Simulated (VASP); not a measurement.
Consider the following.

```
CoSi
1.0
    4.33666     0.00000     0.00000
    0.00000     4.33666     0.00000
    0.00000     0.00000     4.33666
Co Si
4 4
Direct
  0.85335   0.64928   0.35464
  0.64696   0.35879   0.86143
  0.35717   0.85494   0.64200
  0.14644   0.15163   0.14301
  0.15116   0.33482   0.65202
  0.34597   0.64984   0.15126
  0.65918   0.15975   0.34991
  0.83978   0.84095   0.84574
```

All values below come from PBE GGA, VASP's PBE PAW potentials (set 64) (plane waves; VASP). Settings: 300 eV cut-off, 10×10×10 Γ-centred mesh shifted by (0.5, 0.5, 0.5), Fermi-Dirac smearing of 0.10 eV, potentials Co Si.

At this cut-off the stress carries a Pulay error, which pulls relaxed volumes low.

### Question
The ions are relaxed. Predict the relaxed structure.

### Answer

```
CoSi
1.0
    4.33666     0.00000     0.00000
    0.00000     4.33666     0.00000
    0.00000     0.00000     4.33666
Co Si
4 4
Direct
  0.85333   0.64770   0.35428
  0.64579   0.35288   0.85345
  0.35333   0.85178   0.64634
  0.14738   0.14645   0.14627
  0.15662   0.34313   0.65521
  0.34368   0.65674   0.15463
  0.65658   0.15780   0.34496
  0.84329   0.84352   0.84485
```
Space group P2_13 (198), at a tolerance of 0.03 Å.

### Question
How much energy does the relaxation gain?

### Answer
The energy (σ→0) changes by -8.4 meV/atom, in 5 ionic steps.

```json
[
 {"step": "1", "E(σ→0) (eV)": "-54.3934", "max force (eV/Å)": "0.883", "pressure (GPa)": "16.69", "volume (Å³)": "81.56"},
 {"step": "2", "E(σ→0) (eV)": "-54.4507", "max force (eV/Å)": "0.299", "pressure (GPa)": "16.31", "volume (Å³)": "81.56"},
 {"step": "3", "E(σ→0) (eV)": "-54.4514", "max force (eV/Å)": "0.261", "pressure (GPa)": "16.26", "volume (Å³)": "81.56"},
 {"step": "4", "E(σ→0) (eV)": "-54.4597", "max force (eV/Å)": "0.101", "pressure (GPa)": "16.16", "volume (Å³)": "81.56"},
 {"step": "5", "E(σ→0) (eV)": "-54.4603", "max force (eV/Å)": "0.091", "pressure (GPa)": "16.13", "volume (Å³)": "81.56"}
]
```

The structure comes from a computed database's CoSi entry; how it stands against other phases isn't given here. In the starting cell atoms are displaced from their ideal sites. This run relaxes the ions in a fixed cell. The run is one of a series of settings (EDIFFG = -0.1, IBRION = 2, NSW = 50 against the base run), some of them coarse on purpose. The run is not spin-polarised, so no magnetic state was tried.
